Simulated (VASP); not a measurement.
OSZICAR of a VASP run on TaSe2 (space group P-3m1):

File OSZICAR:
```
       N       E                     dE             d eps       ncg     rms          rms(c)
DAV:   1     0.121244316669E+03    0.12124E+03   -0.10039E+04  1548   0.111E+03
DAV:   2    -0.196034949507E+02   -0.14085E+03   -0.13937E+03  1948   0.277E+02
DAV:   3    -0.246306188205E+02   -0.50271E+01   -0.49698E+01  2025   0.511E+01
DAV:   4    -0.246762128766E+02   -0.45594E-01   -0.45573E-01  1860   0.509E+00
DAV:   5    -0.246767187575E+02   -0.50588E-03   -0.50583E-03  2063   0.491E-01    0.164E+01
DAV:   6    -0.237764270758E+02    0.90029E+00   -0.57634E+00  1724   0.143E+01    0.772E+00
DAV:   7    -0.236381588538E+02    0.13827E+00   -0.13266E+00  1676   0.573E+00    0.377E+00
DAV:   8    -0.235979596055E+02    0.40199E-01   -0.19846E-01  1963   0.302E+00    0.507E-01
DAV:   9    -0.235964687390E+02    0.14909E-02   -0.67361E-03  1858   0.619E-01    0.155E-01
DAV:  10    -0.235962795515E+02    0.18919E-03   -0.18811E-03  1857   0.313E-01    0.534E-02
DAV:  11    -0.235962789782E+02    0.57328E-06   -0.18297E-04  1962   0.902E-02    0.335E-02
DAV:  12    -0.235962801147E+02   -0.11365E-05   -0.38759E-05  1829   0.496E-02    0.896E-03
DAV:  13    -0.235962783092E+02    0.18054E-05   -0.88748E-06  1808   0.220E-02    0.143E-03
DAV:  14    -0.235962783419E+02   -0.32701E-07   -0.31101E-07  1037   0.416E-03
   1 F= -.23596278E+02 E0= -.23596737E+02  d E =-.235963E+02
       N       E                     dE             d eps       ncg     rms          rms(c)
DAV:   1    -0.235980230497E+02   -0.17447E-02   -0.60721E-02  1500   0.191E+00    0.171E-01
DAV:   2    -0.235970009956E+02    0.10221E-02   -0.76785E-03  1971   0.479E-01    0.104E-01
DAV:   3    -0.235968102226E+02    0.19077E-03   -0.10466E-03  1742   0.200E-01    0.541E-02
DAV:   4    -0.235967427416E+02    0.67481E-04   -0.20856E-04  1934   0.867E-02    0.238E-02
DAV:   5    -0.235967401257E+02    0.26159E-05   -0.14859E-05  1912   0.249E-02    0.123E-02
DAV:   6    -0.235967397081E+02    0.41756E-06   -0.21638E-06  1097   0.994E-03
   2 F= -.23596740E+02 E0= -.23597255E+02  d E =-.461366E-03
       N       E                     dE             d eps       ncg     rms          rms(c)
DAV:   1    -0.235967397705E+02    0.35519E-06   -0.19012E-06   918   0.109E-02    0.157E-03
DAV:   2    -0.235967397498E+02    0.20722E-07   -0.24809E-07   792   0.364E-03
   3 F= -.23596740E+02 E0= -.23597255E+02  d E =-.461408E-03
       N       E                     dE             d eps       ncg     rms          rms(c)
DAV:   1    -0.235992486309E+02   -0.25089E-02   -0.94345E-02  1542   0.290E+00    0.389E-01
DAV:   2    -0.235972931803E+02    0.19555E-02   -0.38498E-03  1710   0.535E-01    0.152E-01
DAV:   3    -0.235967320103E+02    0.56117E-03   -0.17308E-03  1864   0.336E-01    0.437E-02
DAV:   4    -0.235967250587E+02    0.69516E-05   -0.48815E-05  1920   0.533E-02    0.274E-02
DAV:   5    -0.235967222649E+02    0.27938E-05   -0.11470E-05  1908   0.267E-02    0.955E-03
DAV:   6    -0.235967220120E+02    0.25296E-06   -0.35797E-06  1596   0.124E-02
   4 F= -.23596722E+02 E0= -.23597272E+02  d E =0.177378E-04
       N       E                     dE             d eps       ncg     rms          rms(c)
DAV:   1    -0.235975394528E+02   -0.81719E-03   -0.25257E-02  1542   0.150E+00    0.201E-01
DAV:   2    -0.235970175376E+02    0.52192E-03   -0.10328E-03  1696   0.277E-01    0.784E-02
DAV:   3    -0.235968675292E+02    0.15001E-03   -0.45984E-04  1857   0.173E-01    0.228E-02
DAV:   4    -0.235968655749E+02    0.19543E-05   -0.13128E-05  1920   0.276E-02    0.144E-02
DAV:   5    -0.235968647853E+02    0.78962E-06   -0.30148E-06  1379   0.140E-02
   5 F= -.23596865E+02 E0= -.23597399E+02  d E =-.125036E-03
```

**Question.** Which electronic solver shows in the log?

**Answer.** It is blocked Davidson (ALGO = Normal, or the opening steps of other solvers). The INCAR had ALGO = Normal.

**Question.** Can the final energy be trusted as converged?

**Answer.** Self-consistency was reached. It stopped with EDIFF = 1E-6, NELM = 100, NSW = 60 and EDIFFG = -0.02 after 5 ionic steps (LDA (Ceperley-Alder, Perdew-Zunger), plane waves, VASP's LDA PAW potentials (set 64)).

The structure comes from a computed database's TaSe2 entry (P-3m1); how it stands against other phases isn't given here. This run relaxes it. Symmetry was kept, so distortions that lower it aren't found. The start is the result of an earlier pass. The electron count is odd and the run is not spin-polarised, which forces a metal.
